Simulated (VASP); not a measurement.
Consider the following.

```xyz
5
Lattice="2.7378 0.0000 0.0000 -1.3689 2.3710 0.0000 0.0000 0.0000 26.3013" Properties=species:S:1:pos:R:3 pbc="T T T"
Ir     1.3689     0.7903     8.6799
Ir     0.0000     1.5807    10.9153
Ir     0.0000     0.0000    13.1507
Ir     1.3689     0.7903    15.3861
Ir     0.0000     1.5807    17.6215
```

Method: PBE GGA, VASP's PBE PAW potentials (set 64) (plane waves; VASP). Numerical set-up: PREC = Normal, EDIFF = 1E-5, 400 eV cut-off, 12×12×1 Γ-centred mesh, first-order Methfessel-Paxton smearing of 0.10 eV, potentials Ir.

**Question.** The ions are relaxed. Which structure does the run end with?

**Answer.** 
```xyz
5
Lattice="2.7378 0.0000 0.0000 -1.3689 2.3710 0.0000 0.0000 0.0000 26.3013" Properties=species:S:1:pos:R:3 pbc="T T T"
Ir     1.3689     0.7903     8.7349
Ir     0.0000     1.5807    10.9221
Ir     0.0000     0.0000    13.1507
Ir     1.3689     0.7903    15.3793
Ir     0.0000     1.5807    17.5664
```

**Question.** How much energy does the relaxation gain?

**Answer.** The energy (σ→0) changes by -4.8 meV/atom, in 5 ionic steps.

The cell is a thin slab with vacuum, built from Ir (fcc): (111) face. VASP warned that the highest band is occupied, so more bands are needed.
